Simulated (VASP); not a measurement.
Method: PBE GGA, VASP's PBE PAW potentials (set 64) (plane waves; VASP).

Input for VASP

**INCAR**
```
SYSTEM = RuAl
PREC = Accurate
ENCUT = 300
EDIFF = 1E-6
NELM = 100
ALGO = Normal
LREAL = .FALSE.
LASPH = .TRUE.
ISMEAR = 0
SIGMA = 0.136
GGA = PE
LMAXMIX = 4
LWAVE = .FALSE.
LCHARG = .FALSE.
ISIF = 2
```

KPOINTS:
```
kpoints
0
G
 9 9 9
0.5 0.5 0.5
```

### POSCAR
```
RuAl
1
    2.9900000000     0.0000000000     0.0000000000
    0.0000000000     2.9900000000     0.0000000000
    0.0000000000     0.0000000000     2.9900000000
Al Ru
1 1
Direct
  0.4968740000   0.5033170000   0.4972960000
  0.0031260000  -0.0033170000   0.0027040000
```

POTCAR, in this order: Al Ru_pv (PBE.64 set). Program: vasp_std.

At this cut-off the stress carries a Pulay error, which pulls relaxed volumes low.

Q: What does the run give for the energy per atom (σ→0), pressure, largest force, band gap (on the k-mesh)?

A: 
| Property | Value |
|---|---|
| energy per atom (σ→0) | -7.123 eV/atom |
| band gap (on the k-mesh) | none (metal, semimetal or under 0.01 eV) |
| pressure | 2.64 GPa |
| largest force | 0.251 eV/Å |

**OSZICAR**
```
...
DAV:   6    -0.143329516778E+02    0.57360E+00   -0.35054E+00  9360   0.211E+01    0.244E+00
DAV:   7    -0.142665821080E+02    0.66370E-01   -0.26049E-01  9384   0.596E+00    0.212E+00
DAV:   8    -0.142524635748E+02    0.14119E-01   -0.16512E-02  9992   0.125E+00    0.199E-01
DAV:   9    -0.142523663556E+02    0.97219E-04   -0.20527E-04 10216   0.131E-01    0.134E-01
DAV:  10    -0.142523609749E+02    0.53807E-05   -0.26838E-05 10920   0.647E-02    0.925E-03
DAV:  11    -0.142523593133E+02    0.16615E-05   -0.28209E-06  8936   0.211E-02    0.643E-03
DAV:  12    -0.142523590803E+02    0.23306E-06   -0.10069E-07  4644   0.309E-03
   1 F= -.14252359E+02 E0= -.14245980E+02  d E =-.127585E-01
```

The structure is a typed RuAl crystal. The cell was not relaxed at this level, atoms are displaced from their ideal sites. The electron count is odd and the run is not spin-polarised, which forces a metal.
